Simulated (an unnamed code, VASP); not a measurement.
# Cross-check of TaS2 (1T-TaS2 bilayer, AA) between VASP and the unnamed code

Aim: how closely do two programs agree when they are given the same cell, functional and k mesh? The structure shown is the start of the unnamed-code relaxation below; VASP solves that cell, so the two are compared at the walk's first step.

Calculated with the unnamed code; plane waves, with VASP 6.6.1 beside it; PBEsol with D3(BJ).

### Step 1. The structure

The cell holds 6 atoms: 4 S and 2 Ta. Cell: a = 3.340 Å, b = 3.340 Å, c = 50.976 Å, α = 90.0°, β = 90.0°, γ = 120.0°. Vacuum lies along c.

### Step 2. The unnamed code: relaxation, PBEsol with D3(BJ)

The unnamed code runs on its default PAW (the set named soft_2) files.

The two programs are compared at the cell with which this relaxation starts, whose forces are those of its first step.

Contents of input.yaml:

```yaml
crystal:
  lattice:
    - [3.34, 0.0, 0.0]
    - [-1.67, 2.8925248486, 0.0]
    - [0.0, 0.0, 50.9759204895]
  atoms:
    - { symbol: S, position: [0.6666666667, 0.3333333333, 0.4021506586] }
    - { symbol: Ta, position: [0.0, 0.0, 0.4363625004], spin: 1.0 }
    - { symbol: S, position: [0.3333333333, 0.6666666667, 0.4705743421] }
    - { symbol: S, position: [0.6666666667, 0.3333333333, 0.5294256579] }
    - { symbol: Ta, position: [0.0, 0.0, 0.5636374996], spin: 1.0 }
    - { symbol: S, position: [0.3333333333, 0.6666666667, 0.5978493414] }
  periodic: [true, true, false]
magnetization:
  spin_polarized: true
kpoints:
  mp_grid: { grid: [12, 12, 1] }
hamiltonian:
  xc: pbesol
  dispersion: d3bj
scf:
  occupations: { method: fermi_dirac, width: 0.05 }
  convergence: { dr2_threshold: 1.0e-09 }
relax:
  f_tol: 0.004
  max_steps: 90
  cell: {}
output:
  write_potential: true
  write_density: true
  volumetric_format: npy
```

On the command line:

```bash
dft run input.yaml --threads 4 --pin off --max-ram 12288MiB --backend cpu --events-out ev --progress --plain --runs-dir out
```

Numbers of over 12 decimals in the logs are rounded to 6 here.

The program printed:

```text
Warning: relax.cell: scf.convergence.dr2_threshold = 1e-9 eV is looser than the 1.50361845934e-10 eV advised for a relaxation that steers and ends on the stress (1e-10 eV for each atom of the cell: 6, times the square of relax.cell.stress_2d_tol = 0.05 N/m over 20.0 Å (the atoms' height at the walk's start and 5 Å past either face), 2.503e-2 GPa, over a crystal's default 0.05). What an SCF threshold leaves in a stress goes as its square root, and in the free energy as the threshold itself, and one threshold admits the most on a small cell: [figures from the program's tests cut] Set scf.convergence.dr2_threshold to 1.50361845934e-10 eV or tighter. [rest of the remark cut]
Engine: dft, aarch64-unknown-linux-gnu
Pseudopotentials: kind: paw
Pseudopotential: S, paw, valence charge 6, recommended cutoff 420 eV (normal), S.paw
Pseudopotential: Ta, paw, valence charge 13, recommended cutoff 420 eV (normal), Ta.paw
Functional definition: PBEsol
  exchange = pbesol_x
  correlation = pbesol_c
Crystal: 6 atoms, lattice volume = 492.480 Å³
Basis set: ecut = 420 eV, 9747 PW (Γ), exchange–correlation on 48×48×720 points (8 copies of the dense FFT grid, shifted against one another)
Bands: 32, of which v1, the nominal top of the filled ones, is band 25 counted from 1 (24 counted from 0)
Symmetry: 12 space group operations
Space group: P-3m1 (ITA 164), of the structure as read, at distance tolerance 7.9e-5 Å
Magnetic group: BNS 164.85 (UNI 1315), of the structure as read, at distance tolerance 7.9e-5 Å
k-points: 19 of 144
Non-local potential: S, projectors of the file, l = 0: 2, l = 1: 2, l = 2: 2
Non-local potential: Ta, projectors of the file, l = 0: 3, l = 1: 2, l = 2: 2, l = 3: 1
PAW form: soft (Blöchl's): semilocal exchange-correlation on the pseudo side does not see the compensation charge
PAW frozen core: S, regenerated for the run's functional, and the local potential with it (the file was generated under x = pbe(κ = 0.804, μ = 0.219515), c = pbe(β = 0.066725))
PAW frozen core: Ta, regenerated for the run's functional, and the local potential with it (the file was generated under x = pbe(κ = 0.804, μ = 0.219515), c = pbe(β = 0.066725))
PAW one-centre angular grid: S, 110 points (default); XC on 64 Gauss nodes
PAW one-centre angular grid: Ta, 590 points (default); XC on 64 Gauss nodes
Initial density: superposition of atomic densities (neutral atoms: chi_scale 0, normalization atom)
Starting moments: Σ|m| = 2 μB on 2 of 6 sites
Initial wavefunctions: pseudopotential atomic-orbital guess
Functional: x = pbesol(κ = 0.804, μ = 0.123457), c = pbesol(β = 0.046)
SCF iter   1: F=—  HF=-23160.262575 eV  |F-HF|=—  |Δ(HF+E_count)|=         —  Δρ=1.37e-2 (↑1.37e-2 ↓9.94e-3)  dr2=3.61e0  dr2_m=9.70e-2  M=0.846 μB ∫|m|=1.110 μB  β_m=0.30  ethr=3.10e-3  ⟨swp⟩=11.8  Hψ=8476  notcnv=0
Mixer restart at iter 1: flushing history
preconditioner: auto → LDOS  [metal: Δε(μ)=0.033 eV  Ē_g=7.992 eV  σ=0.050 eV  W_gap=0.16  n_scr=30 (ndim 8)  ℏωp=9.8 eV  f_vac=0.727  D(μ)=2.60/eV (n_scr^D=14)]
spin=Collinear: LDOS preconditioning applied to the charge; magnetization (m = ρ↑ − ρ↓) channel mixes plain (no charge-response kernel on spin).
SCF iter   2: F=—  HF=-23159.600772 eV  |F-HF|=—  |Δ(HF+E_count)|=   6.62e-1  Δρ=9.18e-3 (↑9.18e-3 ↓6.31e-3)  dr2=1.31e0  dr2_m=5.77e-2  M=0.727 μB ∫|m|=1.003 μB  β_m=0.50  ethr=3.10e-3  ⟨swp⟩=2.9  Hψ=2280  notcnv=0  defer=41
SCF iter   3: F=—  HF=-23159.414840 eV  |F-HF|=—  |Δ(HF+E_count)|=   1.86e-1  Δρ=2.75e-3 (↑2.75e-3 ↓2.34e-3)  dr2=3.49e-2  dr2_m=1.27e-2  M=0.458 μB ∫|m|=0.698 μB  β_m=0.66  ethr=2.63e-3  ⟨swp⟩=4.3  Hψ=3017  notcnv=0  defer=41
SCF iter   4: F=—  HF=-23159.490417 eV  |F-HF|=—  |Δ(HF+E_count)|=         —  Δρ=1.95e-3 (↑1.95e-3 ↓1.49e-3)  dr2=4.08e-3  dr2_m=1.31e-2  M=0.132 μB ∫|m|=0.267 μB  β_m=0.66  ethr=6.98e-5  ⟨swp⟩=3.2  Hψ=2946  notcnv=0  defer=41
SCF iter   5: F=—  HF=-23159.492659 eV  |F-HF|=—  |Δ(HF+E_count)|=   2.24e-3  Δρ=8.56e-4 (↑7.62e-4 ↓8.56e-4)  dr2=2.33e-4  dr2_m=2.90e-3  M=0.069 μB ∫|m|=0.151 μB  β_m=0.83  ethr=8.15e-6  ⟨swp⟩=3.1  Hψ=2654  notcnv=0  defer=41
SCF iter   6: F=—  HF=-23159.494303 eV  |F-HF|=—  |Δ(HF+E_count)|=   1.64e-3  Δρ=2.12e-4 (↑2.12e-4 ↓1.79e-4)  dr2=9.35e-5  dr2_m=1.61e-4  M=0.017 μB ∫|m|=0.039 μB  β_m=0.82  ethr=4.66e-7  ⟨swp⟩=4.6  Hψ=3495  notcnv=0  defer=41
[...]
SCF iter   1: F=—  HF=-23160.974486 eV  |F-HF|=—  |Δ(HF+E_count)|=         —  Δρ=7.52e-6 (↑7.52e-6 ↓7.52e-6)  dr2=1.16e-7  dr2_m=6.08e-12  M=-0.000 μB ∫|m|=0.000 μB  β_m=0.65  ethr=8.75e-8  ⟨swp⟩=6.5  Hψ=16254  notcnv=0
preconditioner: auto → LDOS  [metal: Δε(μ)=0.057 eV  Ē_g=8.391 eV  σ=0.050 eV  W_gap=0.27  n_scr=26 (ndim 8)  ℏωp=9.9 eV  f_vac=0.756  D(μ)=2.83/eV (n_scr^D=16)]
spin=Collinear: LDOS preconditioning applied to the charge; magnetization (m = ρ↑ − ρ↓) channel mixes plain (no charge-response kernel on spin).
SCF iter   2: F=—  HF=-23160.974370 eV  |F-HF|=—  |Δ(HF+E_count)|=   1.16e-4  Δρ=2.61e-6 (↑2.61e-6 ↓2.61e-6)  dr2=1.61e-8  dr2_m=1.67e-12  M=-0.000 μB ∫|m|=0.000 μB  β_m=0.62  ethr=2.32e-10  ⟨swp⟩=4.2  Hψ=3659  notcnv=0
SCF iter   3: F=—  HF=-23160.974370 eV  |F-HF|=—  |Δ(HF+E_count)|=   2.03e-8  Δρ=3.49e-7 (↑3.49e-7 ↓3.49e-7)  dr2=1.48e-9  dr2_m=2.53e-13  M=-0.000 μB ∫|m|=0.000 μB  β_m=0.57  ethr=3.23e-11  ⟨swp⟩=3.6  Hψ=2812  notcnv=0
SCF iter   4: F=-23160.974370 eV  HF=-23160.974370 eV  |F-HF|=1.51e-9  |Δ(HF+E_count)|=   3.91e-9  Δρ=1.02e-7 (↑1.01e-7 ↓1.02e-7)  dr2=1.05e-10  dr2_m=8.25e-14  M=-0.000 μB ∫|m|=0.000 μB  ethr=2.00e-12  ⟨swp⟩=13.8  Hψ=10914  notcnv=0
the starting moments were not kept: the SCF closed with an absolute magnetisation of 7.5e-7 μB, where they sum to 2 μB in size (2 sites). That is at most 0.1 of that sum. Measured as dr2_m measures the in/out step, that magnetisation stands 3.3e-14 eV from none, at or under the dr2_threshold of 1.0e-9 eV: it is no larger than a step whose dr2_m would equal this threshold.
SCF 9 converged in 4 iterations: F = -23160.974370 eV  dr2 = 1.05e-10
relax step   9: F+E_penalty+E_count = -23160.97436973 eV  Δ(F+E_penalty+E_count) = +4.769e-4 eV  max|allowed force component| = 6.980e-4 eV/Å  Δτ_max = 0.0000 Å  P = -0.002 N/m  Ω = 477.230 Å³  fix = [c, alpha, beta]  reactions: c -0.000 N/m  stress off target by 2.27e-3 N/m on what of the cell is left free  SCF on the basis re-selected at this cell (its energy is not comparable with the rows above)  (4 SCF iters)
basis re-selected at this cell: Δ(F+E_penalty+E_count) = +4.769e-4 eV, ΔP = -0.002 N/m vs the last step (what re-selecting the basis moved, of the pressure what is left beyond the Pulay correction that the steps carried, after the strain that the cell walked since its last selection, with what the two solves' SCF thresholds leave and, on support functions, any second-order correction that the steps lacked; it is no m [...]
WARN: The output density's exchange-correlation potential varies sharply where the density is thin. Do not read a vacuum level from v_tot or v_xc, or from such a field of the output density. On a cell that repeats whose density bears no net charge and no dipole along the vacuum's axis use v_es (v_loc + v_h of the components); under efield.dipole_correction with no amplitude use v_es + v_field, which holds any externa [...]
SCF converged after 4 iterations
Magnetization: -0.0000 μB (25.0000 up, 25.0000 down)
Absolute magnetization: 0.0000 μB (∫|ρ↑−ρ↓|, with the PAW one-centre terms)
Spin contamination: 0.0000 ħ² per cell (⟨S²⟩ above its minimum at these occupations)
Per-site moments (μB) at R_I (Å): [(-8.918849078097384e-9, 1.011352), (-1.40749225707271e-7, 1.008561), (6.50294994827071e-8, 1.008561), (6.502949948327796e-8, 1.008561), (-1.4074922569700942e-7, 1.008561), (-8.918849067607126e-9, 1.011352)]
Free energy (F): -23160.974370 eV
Harris-Foulkes:  -23160.974370 eV  (|F-HF|=1.51e-9)
Internal energy: -23160.950948 eV  (E = F + TS)
E sigma→0 (E₀):  -23160.962659 eV
Entropy (-TS):   -0.023422 eV (-3.904 meV/atom)
Fermi energy:    -5.179133 eV
--- Per-component energies (eV) ---
  E_band       = -1157.681836
  E_kinetic    = 1163.983713
  E_local      = -225554.657195  (includes V_loc(G=0)·N_el)
  E_nonlocal   = 149.124093
  E_hartree    = 112047.632942
  E_xc         = -820.980737
  E_vxc        = -760.333712  (∫ρ·V_xc dr)
  E_paw        = -18882.197673  (= ΣΔE_a)
  E_vpaw       = -251.065925  (= ΣTr[D̂ρ^β])
  E_aug_tail   = 0.000296  (compensation charges beyond the density's cutoff)
  E_ewald      = 108737.389669
  E_disp       = -1.921146  (pairwise vdW)
  E_core_change = 0.675090  (= ΣΔE_core)
  E_smearing   = -0.023422  (= −TS)
  E_closure    = -0.000000  (closes the sum)
  Σ components = -23160.974370   (vs F -23160.974370, Δ=0.00e0)
--- Forces (eV/Å), atoms counted from 1 ---
  atom   1  S     -0.00000000    -0.00000000    -0.00069799
  atom   2  Ta    -0.00000000    -0.00000000     0.00045898
  atom   3  S      0.00000000     0.00000000    -0.00062643
  atom   4  S     -0.00000000     0.00000000     0.00062643
  atom   5  Ta     0.00000000     0.00000000    -0.00045898
  atom   6  S      0.00000000     0.00000000     0.00069799
  max |Σ_I F_I| component: 1.08e-19 eV/Å
--- 2D stress c σ (N/m, compression-positive) ---
       -0.002272      -0.000000       0.000000
        0.000000      -0.002272       0.000000
        0.000000       0.000000      -0.000000
  P = ½ c Tr σ = -0.0023 N/m
--- Band table (eV; the first three rows and the last of 38) ---
  k-point 0 ↑: bands = [... 21 lower, -5.7769, -5.6051, -5.6051, -5.0609, -4.9485, -4.9485, -4.9168, -4.9168, ... 3 higher]
  k-point 1 ↑: bands = [... 21 lower, -6.4831, -6.2397, -6.0670, -5.0880, -4.8560, -4.5197, -4.4658, -4.4301, ... 3 higher]
  k-point 2 ↑: bands = [... 21 lower, -6.8042, -6.7391, -6.6193, -5.3569, -5.1306, -4.1163, -3.8544, -3.7895, ... 3 higher]
  k-point 18 ↓: bands = [... 21 lower, -8.6991, -8.6991, -8.4114, -3.7470, -3.7470, -3.4848, -3.4431, -3.1849, ... 3 higher]
  the weakly bound empty levels are not read free of the cell's end (no_gap_told)
--- Relaxed structure (8 steps of the walk, 7 accepted, 1 SCFs on fresh bases) ---
  F+E_penalty+E_count = -23160.97436973 eV   max|allowed force component| = 6.980e-4 eV/Å   (the final SCF, on the basis selected at the relaxed cell)
  cell:  # Å, volume = 477.2302 Å³
    - [3.287881, 0.0, 0]
    - [-1.643941, 2.847389, 0]
    - [0, 0, 50.9759204895]
  atoms:
    - { symbol: S, position: [0.666667, 0.333333, 0.414684] }
    - { symbol: Ta, position: [0, 0, 0.445123] }
    - { symbol: S, position: [0.333333, 0.666667, 0.475353] }
    - { symbol: S, position: [0.666667, 0.333333, 0.524647] }
    - { symbol: Ta, position: [0, 0, 0.554877] }
    - { symbol: S, position: [0.333333, 0.666667, 0.585316] }
```

Run time: 1.9 min. Hardware: 4 threads of Arm Neoverse V1, shared host; peak memory 1.2 GiB.

(Continued in part 2 of 2.)

[Lines on the potential files, build, host, timing and source positions are cut from VASP's logs without a mark.]

[Logs are printed without paths, hosts, clocks, repeated set-up lines and the standing remarks that a program may print on its own settings, such as how far it seeks lower states.]

[Hosts, paths, dates, database ids (printed as entryN), source tags and the programs' standing remarks are cut or masked in the printed files.]

[VASP runs that did not converge can be left out without a line of their own.]
